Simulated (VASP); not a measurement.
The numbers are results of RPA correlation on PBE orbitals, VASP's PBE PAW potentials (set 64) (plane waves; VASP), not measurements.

Input for VASP

POSCAR:
```
Ge
1
    0.0000000000     2.8290000000     2.8290000000
    2.8290000000     0.0000000000     2.8290000000
    2.8290000000     2.8290000000     0.0000000000
Ge
2
Direct
  0.0000000000   0.0000000000   0.0000000000
  0.2500000000   0.2500000000   0.2500000000
```

INCAR:
```
ALGO=ACFDT
ENCUT=500
ENCUTGW=300
GGA=PE
ISMEAR=0
LASPH=.True.
LCHARG=.False.
LREAL=.False.
LWAVE=.False.
NBANDS=1174
NOMEGA=12
PREC=Normal
SIGMA=0.01
SYSTEM=Ge
```

File KPOINTS:
```
Automatic mesh
0
Gamma
4 4 4
0 0 0
```

POTCAR, in this order: Ge_d_GW (PBE.64 set). Program: vasp_std. Read from the step before: WAVECAR, WAVEDER.

The run wrote:

**OSZICAR**
```
energies w=
    0.000    0.009    0.000    0.032    0.000    0.069    0.000    0.137
    0.000    0.276    0.000    0.576    0.000    1.257    0.000    2.906
    0.000    7.238    0.000   19.920    0.000   63.393    0.000  260.029
NQ=   1    0.0000    0.0000    0.0000,
 performed      12239000 updates of chi_q(r,r)
NQ=   2    0.2500    0.0000    0.0000,
 performed      24478000 updates of chi_q(r,r)
NQ=   3    0.5000    0.0000    0.0000,
 performed      36717000 updates of chi_q(r,r)
NQ=   4    0.2500    0.2500    0.0000,
 performed      48956000 updates of chi_q(r,r)
NQ=   5    0.5000    0.2500    0.0000,
 performed      61195000 updates of chi_q(r,r)
NQ=   6   -0.2500    0.2500    0.0000,
 performed      73434000 updates of chi_q(r,r)
NQ=   7    0.5000    0.5000    0.0000,
 performed      85673000 updates of chi_q(r,r)
NQ=   8   -0.2500    0.5000    0.2500,
 performed      97912000 updates of chi_q(r,r)
```

**OUTCAR**
```


      cutoff energy     smooth cutoff   RPA   correlation   Hartree contr. to MP2
---------------------------------------------------------------------------------
            300.000           240.000      -89.5634445248 -9643604.1802136637
            285.714           228.571      -89.4598290028 -9643604.0234288741
            272.109           217.687      -89.3421422051 -9643603.8439767882
            259.151           207.321      -89.2099866727 -9643603.6412900425
            246.811           197.449      -89.0625673309 -9643603.4144075606
            235.058           188.046      -88.9005622615 -9643603.1642915122
            223.865           179.092      -88.7222226729 -9643602.8867758475
            213.204           170.564      -88.5308082121 -9643602.5862988234
  linear regression
  converged value                          -91.1299013036 -9643606.6010752451
```
(Selected blocks of OUTCAR.)

The mesh is coarse, so the correlation energy is not converged in k-points. VASP also warned that the highest frequency of the grid lies below the largest excitation energy, so the RPA correlation energy may be off until NOMEGA is raised. The last column, the Hartree contribution to MP2, has no physical meaning here: PBE all but closes the gap of Ge, and second-order perturbation theory diverges as the gap goes to zero.

The compound is Ge in the diamond structure. The cell was not relaxed at this level. The k-mesh is coarse (spacing up to 0.48 per Å, 2π included), so the numbers may not be converged in it.
